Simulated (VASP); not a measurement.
# Graphene and its bilayer

Aim: relax graphene, place its levels against the vacuum, then find how two sheets stack and bind.

Calculated with VASP 6.6.1; optB86b-vdW; plane waves and PAW (C).

**1. The structure**

The cell holds 2 atoms: 2 C. Its edges and angles: a = 2.460 Å, b = 2.460 Å, c = 22.000 Å, α = 90.0°, β = 90.0°, γ = 120.0°. Vacuum lies along c.

Structure file:

```cif
data_structure
_symmetry_space_group_name_H-M 'P 1'
_symmetry_Int_Tables_number 1
_cell_length_a 2.4600
_cell_length_b 2.4600
_cell_length_c 22.0000
_cell_angle_alpha 90.000
_cell_angle_beta 90.000
_cell_angle_gamma 120.000
_cell_volume 115.30
loop_
_atom_site_label
_atom_site_type_symbol
_atom_site_fract_x
_atom_site_fract_y
_atom_site_fract_z
_atom_site_occupancy
C1 C 0.33333 0.66667 0.50000 1
C2 C 0.66667 0.33333 0.50000 1
```

**2. Relaxing the monolayer**

The sheet's cell relaxes in its plane with the atoms, while the vacuum is kept.

INCAR

```
SYSTEM = C
PREC = Normal
ENCUT = 520
EDIFF = 1E-06
NELM = 120
ISMEAR = 0
SIGMA = 0.03
LREAL = .FALSE.
ALGO = Normal
GGA = MK
AGGAC = 0
LUSE_VDW = .TRUE.
PARAM1 = 0.1234
PARAM2 = 1
LASPH = .TRUE.
NBANDS = 10
LORBIT = 11
LWAVE = .FALSE.
LCHARG = .FALSE.
KPAR = 4
IBRION = 2
NSW = 50
ISIF = 3
EDIFFG = -0.015
POTIM = 0.4
IDIPOL = 3
LDIPOL = .TRUE.
DIPOL = 0.5 0.5 0.5
LATTICE_CONSTRAINTS = .TRUE. .TRUE. .FALSE.
```

POSCAR

```
C
1.0
    2.4600000000      0.0000000000      0.0000000000
   -1.2300000000      2.1304224933      0.0000000000
    0.0000000000      0.0000000000     22.0000000000
C
2
Direct
    0.3333333333      0.6666666667      0.5000000000
    0.6666666667      0.3333333333      0.5000000000
```

KPOINTS

```
Automatic mesh
0
Gamma
15 15 1
0 0 0
```

The projector-augmented-wave data sets are C (PBE family, release 64).

Command:

```console
$ mpirun -np 4 vasp_std
```

The program printed:

```text
[banner, memory and clock lines left out]
running    4 mpi-ranks, on    1 nodes
 distrk:  each k-point on    1 cores,    4 groups
 distr:  one band on    1 cores,    1 groups

 POSCAR found type information on POSCAR C
 POSCAR found :  1 types and       2 ions
|                                                                             |
|               ----> ADVICE to this user running VASP <----                  |
|                                                                             |
|     You have switched on vdW-DFT.                                           |
|     This routine was written and supplied by Jiri Klimes. We recommend      |
|     that you carefully read and cite the following publications:            |
|       J. Klimes, D.R. Bowler, A. Michelides                                 |
|          J. Phys.: Cond Matt. 22 022201 (2010)                              |
|       J. Klimes, D.R. Bowler, A. Michelides                                 |
|          Phys. Rev. B. 83, 195131 (2011)                                    |
|     and references therein.                                                 |
|                                                                             |

|                                                                             |
|               ----> ADVICE to this user running VASP <----                  |
|                                                                             |
|     You enforced a specific xc type in the INCAR file but a different       |
|     [... a line on the potential file left out ...]
|     I HOPE YOU KNOW WHAT YOU ARE DOING!                                     |
|                                                                             |

 LDA part: xc-table for (Slater+PW92), standard interpolation
 POSCAR, INCAR and KPOINTS ok, starting setup
 FFT: planning ... GRIDC
 FFT: planning ... GRID_SOFT
 FFT: planning ... GRID
 WAVECAR not read
 entering main loop
       N       E                     dE             d eps       ncg     rms          rms(c)
DAV:   1     0.504558651650E+02    0.50456E+02   -0.33744E+03   572   0.573E+02
DAV:   2    -0.127886045363E+02   -0.63244E+02   -0.54065E+02   802   0.110E+02
DAV:   3    -0.173686857837E+02   -0.45801E+01   -0.45762E+01   800   0.402E+01
DAV:   4    -0.174060824250E+02   -0.37397E-01   -0.37373E-01   824   0.381E+00
DAV:   5    -0.174064487301E+02   -0.36631E-03   -0.36630E-03   770   0.279E-01    0.643E+00
DAV:   6    -0.164885599543E+02    0.91789E+00   -0.87915E-01   736   0.547E+00    0.377E+00
DAV:   7    -0.161425181332E+02    0.34604E+00   -0.11949E+00   760   0.629E+00    0.918E-01
DAV:   8    -0.161345450410E+02    0.79731E-02   -0.22249E-02   740   0.968E-01    0.100E-01
DAV:   9    -0.161330131488E+02    0.15319E-02   -0.77180E-04   702   0.174E-01    0.802E-02
DAV:  10    -0.161275584950E+02    0.54547E-02   -0.41205E-03   664   0.255E-01    0.584E-02
DAV:  11    -0.161281267025E+02   -0.56821E-03   -0.19736E-04   622   0.113E-01    0.630E-02
DAV:  12    -0.161274369406E+02    0.68976E-03   -0.41858E-04   616   0.113E-01    0.293E-02
DAV:  13    -0.161280428116E+02   -0.60587E-03   -0.12466E-04   632   0.639E-02    0.352E-02
DAV:  14    -0.161284963309E+02   -0.45352E-03   -0.20195E-04   596   0.648E-02    0.458E-03
DAV:  15    -0.161286645021E+02   -0.16817E-03   -0.32767E-05   644   0.204E-02    0.528E-03
DAV:  16    -0.161286912707E+02   -0.26769E-04   -0.36663E-06   646   0.792E-03    0.207E-03
DAV:  17    -0.161287088789E+02   -0.17608E-04   -0.91662E-07   590   0.663E-03    0.409E-04
DAV:  18    -0.161287103525E+02   -0.14736E-05   -0.29342E-08   672   0.155E-03    0.243E-04
DAV:  19    -0.161287108835E+02   -0.53098E-06   -0.19842E-08   574   0.103E-03
   1 F= -.16128711E+02 E0= -.16128560E+02  d E =-.161287E+02
 curvature:   0.00 expect dE= 0.000E+00 dE for cont linesearch  0.000E+00
 trial: gam= 0.00000 g(F)=  0.879E-45 g(S)=  0.548E-02 ort = 0.000E+00 (trialstep = 0.100E+01)
 search vector abs. value=  0.548E-02
 bond charge predicted
       N       E                     dE             d eps       ncg     rms          rms(c)
DAV:   1    -0.161280677998E+02    0.64255E-03   -0.11579E-01   574   0.290E+00    0.230E-01
DAV:   2    -0.161274409874E+02    0.62681E-03   -0.12698E-03   640   0.278E-01    0.152E-01
DAV:   3    -0.161269290385E+02    0.51195E-03   -0.60462E-04   674   0.154E-01    0.267E-02
DAV:   4    -0.161269443349E+02   -0.15296E-04   -0.15804E-05   652   0.276E-02    0.105E-02
DAV:   5    -0.161269777959E+02   -0.33461E-04   -0.12996E-05   622   0.193E-02    0.385E-03
DAV:   6    -0.161269855634E+02   -0.77676E-05   -0.39744E-07   696   0.317E-03    0.279E-03
DAV:   7    -0.161270213166E+02   -0.35753E-04   -0.15482E-05   620   0.140E-02    0.121E-03
DAV:   8    -0.161270252208E+02   -0.39042E-05   -0.28728E-07   708   0.307E-03    0.968E-04
DAV:   9    -0.161270310859E+02   -0.58652E-05   -0.59139E-07   634   0.570E-03    0.649E-04
DAV:  10    -0.161270333150E+02   -0.22291E-05   -0.15640E-07   668   0.327E-03    0.228E-04
DAV:  11    -0.161270336389E+02   -0.32387E-06   -0.10497E-08   656   0.853E-04
   2 F= -.16127034E+02 E0= -.16126883E+02  d E =0.167724E-02
 trial-energy change:    0.001677  1 .order    0.001629   -0.005478    0.008736
 step:   0.3806(harm=  0.3854)  dis= 0.00000  next Energy=   -16.129751 (dE=-0.104E-02)
 bond charge predicted
       N       E                     dE             d eps       ncg     rms          rms(c)
DAV:   1    -0.161301269750E+02   -0.30937E-02   -0.44624E-02   584   0.181E+00    0.143E-01
DAV:   2    -0.161298892228E+02    0.23775E-03   -0.49136E-04   666   0.172E-01    0.943E-02
DAV:   3    -0.161297042987E+02    0.18492E-03   -0.22345E-04   650   0.952E-02    0.163E-02
DAV:   4    -0.161297073907E+02   -0.30921E-05   -0.58363E-06   636   0.165E-02    0.689E-03
DAV:   5    -0.161297087568E+02   -0.13661E-05   -0.30401E-06   604   0.107E-02    0.288E-03
DAV:   6    -0.161297125534E+02   -0.37967E-05   -0.11428E-07   674   0.190E-03    0.184E-03
DAV:   7    -0.161297321785E+02   -0.19625E-04   -0.47720E-06   628   0.740E-03    0.757E-04
DAV:   8    -0.161297357286E+02   -0.35501E-05   -0.22430E-07   696   0.197E-03    0.713E-04
DAV:   9    -0.161297420069E+02   -0.62783E-05   -0.16838E-07   636   0.211E-03    0.351E-04
DAV:  10    -0.161297436363E+02   -0.16294E-05   -0.91303E-08   646   0.171E-03    0.176E-04
DAV:  11    -0.161297440218E+02   -0.38548E-06   -0.43784E-09   670   0.501E-04
   3 F= -.16129744E+02 E0= -.16129594E+02  d E =-.103314E-02
 curvature:  -0.19 expect dE=-0.703E-12 dE for cont linesearch -0.703E-12
 trial: gam= 0.00000 g(F)=  0.865E-45 g(S)=  0.365E-11 ort =-0.141E-06 (trialstep = 0.876E+00)
 search vector abs. value=  0.104E-09
 reached required accuracy - stopping structural energy minimisation
```

The job ended after 70 s (4 MPI ranks of Intel Xeon 6975P-C (Granite Rapids), shared host; peak memory 1.3 GiB).

The logs omit lines about the potential files and the build; timing stands in the text.

From OUTCAR (step 2):

```text
ion  position               nearest neighbor table
   1  0.333  0.667  0.500-   2 1.42   2 1.42   2 1.42
   2  0.667  0.333  0.500-   1 1.42   1 1.42   1 1.42

  LATTYP: Found a hexagonal cell.
 ALAT       =     2.4600000000
 C/A-ratio  =     8.9430894309

 Subroutine GETGRP returns: Found 24 space group operations
 (whereof 24 operations were pure point group operations)

The static configuration has the point symmetry D_6h.

 Found     27 irreducible k-points:

   k-points           NKPTS =     27   k-points in BZ     NKDIM =     27   number of bands    NBANDS=     10

   dimension x,y,z NGX =    14 NGY =   14 NGZ =  126
   dimension x,y,z NGXF=    28 NGYF=   28 NGZF=  252

   ENCUT  =  520.0 eV  38.22 Ry    6.18 a.u.   4.57  4.57 40.91*2*pi/ulx,y,z

   NELECT =       8.0000    total number of electrons

 k-points in reciprocal lattice and weights: Automatic mesh
   0.00000000  0.00000000  0.00000000       0.004
   0.06666667  0.00000000  0.00000000       0.027
   0.13333333  0.00000000  0.00000000       0.027
   0.20000000  0.00000000  0.00000000       0.027
   0.26666667  0.00000000  0.00000000       0.027
   0.33333333  0.00000000  0.00000000       0.027
   0.40000000  0.00000000  0.00000000       0.027
   0.46666667  0.00000000  0.00000000       0.027
   0.06666667  0.06666667  0.00000000       0.027
[...]
0.33333333  0.26666667  0.00000000       0.053
   0.33333333  0.33333333  0.00000000       0.009

 dipolmoment           0.000000      0.000000     -0.000000 electrons x Angstroem

 average (electrostatic) potential at core
       1 -58.5043       2 -58.5043

 E-fermi :  -2.9853

 k-point     1 :       0.0000    0.0000    0.0000
  band No.  band energies     occupation
      1     -22.4431      2.00000
      2     -10.6013      2.00000
      3      -6.0737      2.00000
      4      -6.0737      2.00000
      5      -0.1470      0.00000
      6       0.6149      0.00000
      7       1.1382      0.00000
      8       1.7346      0.00000
      9       2.2585      0.00000
    ...

 k-point     2 :       0.0667    0.0000    0.0000
  band No.  band energies     occupation
      1     -22.3385      2.00000
      2     -10.4760      2.00000
      3      -6.4924      2.00000
      4      -6.2932      2.00000
      5      -0.0042      0.00000
      6       0.7591      0.00000
      7       1.2844      0.00000
      8       1.8799      0.00000
      9       2.4034      0.00000
    ...

 k-point     3 :       0.1333    0.0000    0.0000
  band No.  band energies     occupation
      1     -22.0253      2.00000
      2     -10.1019      2.00000
      3      -7.6065      2.00000
      4      -6.8503      2.00000
      5       0.4243      0.00000
      6       1.1914      0.00000
      7       1.7229      0.00000
      8       2.3158      0.00000
      9       2.8383      0.00000
    ...

Total vdW correction in eV:      1.3311395

  Total       -0.0000097     -0.0000097     -0.0079329     -0.0000000      0.0000000      0.0000000
  in kB       -0.0001344     -0.0001344     -0.1096279     -0.0000000      0.0000000      0.0000000
  external PRESSURE =      -0.0366322 kB  Pullay stress =       0.0000000 kB

  energy-cutoff  :      520.00
  volume of cell :      115.94
      direct lattice vectors                 reciprocal lattice vectors
     2.466806839  0.000000000  0.000000000     0.405382369  0.234047620  0.000000000
    -1.233403419  2.136317389  0.000000000    -0.000000000  0.468095240  0.000000000
     0.000000000  0.000000000 22.000000000     0.000000000  0.000000000  0.045454545

 POSITION                                       TOTAL-FORCE (eV/Angst)
 -----------------------------------------------------------------------------------
     -0.00000      1.42421     11.00000         0.000000      0.000000      0.000000
      1.23340      0.71211     11.00000        -0.000000      0.000000      0.000000
 -----------------------------------------------------------------------------------
    total drift:                                0.000000      0.000000      0.000000

  FREE ENERGIE OF THE ION-ELECTRON SYSTEM (eV)
  ---------------------------------------------------
  free  energy   TOTEN  =       -16.1297440218 eV

  energy  without entropy=      -16.1294431207  energy(sigma->0) =      -16.12959357

Total vdW correction in eV:      1.3311395

 reached required accuracy - stopping structural energy minimisation

 vacuum level on the upper side and lower side of the slab         1.091         1.091

 total charge
# of ion       s       p       d       tot
------------------------------------------
    1        0.861   1.787   0.000   2.647
    2        0.861   1.787   0.000   2.647
--------------------------------------------------
tot          1.721   3.573   0.000   5.295

[... 3 further parts left out ...]
```

The PAW data sets were made with PBE, which is usual practice but a small mismatch for other functionals. The run keeps the 24 symmetry operations of its start, so it cannot find a distortion of lower symmetry.

Step by step:

```
step  energy less that of the first step (eV)  largest force (eV/Å)  pressure (GPa)  volume (Å³)
   1                                   0.0000                0.0000            0.35       115.30
   2                                   0.0017                0.0000           -0.55       116.98
   3                                  -0.0010                0.0000            0.00       115.94
```

| cell as run | before | after | change |
| --- | --- | --- | --- |
| a (Å) | 2.460 | 2.467 | +0.3 % |
| b (Å) | 2.460 | 2.467 | +0.3 % |

Final coordinates:

```
C
1.0
     2.46681    0.00000    0.00000
    -1.23340    2.13632    0.00000
     0.00000    0.00000   22.00000
C
2
Direct
  0.33333 0.66667 0.50000
  0.66667 0.33333 0.50000
```

Numbers from this step:

```yaml
electronic_steps: 41
electrons: 8
free_energy_toten: -16.13 eV
energy_at_zero_smearing: -16.13 eV
fermi_energy: -2.985 eV
metallic: yes
dipole_moment: 0, 0, 0 e·Å
```

The run ended after 3 ionic steps, 0.001 eV below its first step, once forces and stress met EDIFFG = -0.015.

**3. A second relaxation**

The plane waves were chosen for the start cell, so the relaxation is repeated from its end.

Changes to INCAR since step 2:

```diff
@@ -21,3 +21,3 @@
 IBRION = 2
-NSW = 50
+NSW = 30
 ISIF = 3
```

POSCAR

```
C
1.0
    2.4668068389      0.0000000000      0.0000000000
   -1.2334034195      2.1363173887      0.0000000000
    0.0000000000      0.0000000000     22.0000000000
C
2
Direct
    0.3333333333      0.6666666667      0.5000000000
    0.6666666667      0.3333333333      0.5000000000
```

KPOINTS is that of step 2.

Command:

```console
$ mpirun -np 4 vasp_std
```

The program printed:

```text
[banner, memory and clock lines left out]
running    4 mpi-ranks, on    1 nodes
 distrk:  each k-point on    1 cores,    4 groups
 distr:  one band on    1 cores,    1 groups

 POSCAR found type information on POSCAR C
 POSCAR found :  1 types and       2 ions
 [... a notice as in an earlier step ...]

 [... a notice as in an earlier step ...]

 LDA part: xc-table for (Slater+PW92), standard interpolation
 POSCAR, INCAR and KPOINTS ok, starting setup
 FFT: planning ... GRIDC
 FFT: planning ... GRID_SOFT
 FFT: planning ... GRID
 WAVECAR not read
 entering main loop
       N       E                     dE             d eps       ncg     rms          rms(c)
DAV:   1     0.575314736091E+02    0.57531E+02   -0.33492E+03   556   0.580E+02
DAV:   2    -0.115053865181E+02   -0.69037E+02   -0.58207E+02   772   0.116E+02
DAV:   3    -0.173101603257E+02   -0.58048E+01   -0.57990E+01   770   0.451E+01
DAV:   4    -0.173738065840E+02   -0.63646E-01   -0.63515E-01   890   0.509E+00
DAV:   5    -0.173745452186E+02   -0.73863E-03   -0.73437E-03   772   0.362E-01    0.637E+00
DAV:   6    -0.164804621624E+02    0.89408E+00   -0.85802E-01   760   0.539E+00    0.373E+00
DAV:   7    -0.161436298494E+02    0.33683E+00   -0.11664E+00   748   0.620E+00    0.899E-01
DAV:   8    -0.161355994226E+02    0.80304E-02   -0.19200E-02   748   0.949E-01    0.996E-02
DAV:   9    -0.161340719999E+02    0.15274E-02   -0.77236E-04   712   0.170E-01    0.799E-02
DAV:  10    -0.161287013820E+02    0.53706E-02   -0.43637E-03   664   0.261E-01    0.612E-02
DAV:  11    -0.161292343579E+02   -0.53298E-03   -0.18425E-04   606   0.107E-01    0.488E-02
DAV:  12    -0.161285688411E+02    0.66552E-03   -0.36871E-04   630   0.115E-01    0.285E-02
DAV:  13    -0.161291287182E+02   -0.55988E-03   -0.16992E-04   628   0.785E-02    0.383E-02
DAV:  14    -0.161296057437E+02   -0.47703E-03   -0.24646E-04   598   0.752E-02    0.333E-03
DAV:  15    -0.161297586567E+02   -0.15291E-03   -0.25795E-05   664   0.195E-02    0.602E-03
DAV:  16    -0.161297992667E+02   -0.40610E-04   -0.68058E-06   614   0.102E-02    0.214E-03
DAV:  17    -0.161298159374E+02   -0.16671E-04   -0.82832E-07   610   0.609E-03    0.457E-04
DAV:  18    -0.161298181487E+02   -0.22113E-05   -0.48768E-08   644   0.194E-03    0.297E-04
DAV:  19    -0.161298186565E+02   -0.50780E-06   -0.18092E-08   608   0.103E-03
   1 F= -.16129819E+02 E0= -.16129668E+02  d E =-.161298E+02
 curvature:   0.00 expect dE= 0.000E+00 dE for cont linesearch  0.000E+00
 trial: gam= 0.00000 g(F)=  0.541E-46 g(S)=  0.550E-07 ort = 0.000E+00 (trialstep = 0.100E+01)
 search vector abs. value=  0.551E-07
 reached required accuracy - stopping structural energy minimisation
```

Run time: 30 s. Hardware: 4 MPI ranks; peak memory 1.3 GiB.

Parts of OUTCAR (step 3):

```text
  LATTYP: Found a hexagonal cell.
 ALAT       =     2.4668068389
 C/A-ratio  =     8.9184121160

The static configuration has the point symmetry D_6h.

 Found     27 irreducible k-points:

   ENCUT  =  520.0 eV  38.22 Ry    6.18 a.u.   4.59  4.59 40.91*2*pi/ulx,y,z

   NELECT =       8.0000    total number of electrons

 E-fermi :  -2.9853

 k-point     1 :       0.0000    0.0000    0.0000
  band No.  band energies     occupation
      1     -22.4431      2.00000
      2     -10.6013      2.00000
      3      -6.0737      2.00000
      4      -6.0737      2.00000
      5      -0.1499      0.00000
      6       0.6131      0.00000
      7       1.1410      0.00000
      8       1.7776      0.00000
      9       2.2504      0.00000
    ...

 k-point     2 :       0.0667    0.0000    0.0000
  band No.  band energies     occupation
      1     -22.3385      2.00000
      2     -10.4759      2.00000
      3      -6.4924      2.00000
      4      -6.2932      2.00000
      5      -0.0071      0.00000
      6       0.7573      0.00000
      7       1.2871      0.00000
      8       1.9230      0.00000
      9       2.3952      0.00000
    ...

Total vdW correction in eV:      1.3311403

  Total       -0.0011939     -0.0011939     -0.0079369      0.0000000      0.0000000      0.0000000
  in kB       -0.0164983     -0.0164983     -0.1096825      0.0000000      0.0000000      0.0000000
  external PRESSURE =      -0.0475597 kB  Pullay stress =       0.0000000 kB

  energy-cutoff  :      520.00
  volume of cell :      115.94
      direct lattice vectors                 reciprocal lattice vectors
     2.466806839  0.000000000  0.000000000     0.405382369  0.234047620  0.000000000
    -1.233403420  2.136317389  0.000000000     0.000000000  0.468095240  0.000000000
     0.000000000  0.000000000 22.000000000     0.000000000  0.000000000  0.045454545

 POSITION                                       TOTAL-FORCE (eV/Angst)
 -----------------------------------------------------------------------------------
     -0.00000      1.42421     11.00000        -0.000000      0.000000      0.000000
      1.23340      0.71211     11.00000         0.000000      0.000000      0.000000
 -----------------------------------------------------------------------------------
    total drift:                                0.000000      0.000000      0.000000

  FREE ENERGIE OF THE ION-ELECTRON SYSTEM (eV)
  ---------------------------------------------------
  free  energy   TOTEN  =       -16.1298186565 eV

  energy  without entropy=      -16.1295177553  energy(sigma->0) =      -16.12966821

Total vdW correction in eV:      1.3311396

 vacuum level on the upper side and lower side of the slab         1.093         1.093

 total charge
# of ion       s       p       d       tot
------------------------------------------
    1        0.861   1.787   0.000   2.647
    2        0.861   1.787   0.000   2.647
--------------------------------------------------
tot          1.721   3.574   0.000   5.295

[... 6 parts as in an earlier step ...]

[... 6 further parts left out ...]
```

Little changed from the start: no atom moved by 0.005 Å and no cell edge by 0.1 %.

This step gave:

```yaml
electronic_steps: 19
```

The start already met the threshold, so nothing moved.

(Continued in part 2 of 4.)

[Lines on the potential files, build, host, timing and source positions are cut from VASP's logs without a mark.]

[Logs are printed without paths, hosts, clocks, repeated set-up lines and the standing remarks that a program may print on its own settings, such as how far it seeks lower states.]

[Hosts, paths, dates, database ids (printed as entryN), source tags and the programs' standing remarks are cut or masked in the printed files.]

[Runs that stopped without an error message from VASP are left out.]

[In band tables of VASP the shares of atoms and orbitals are scaled to a sum of 1 inside the atoms' spheres.]
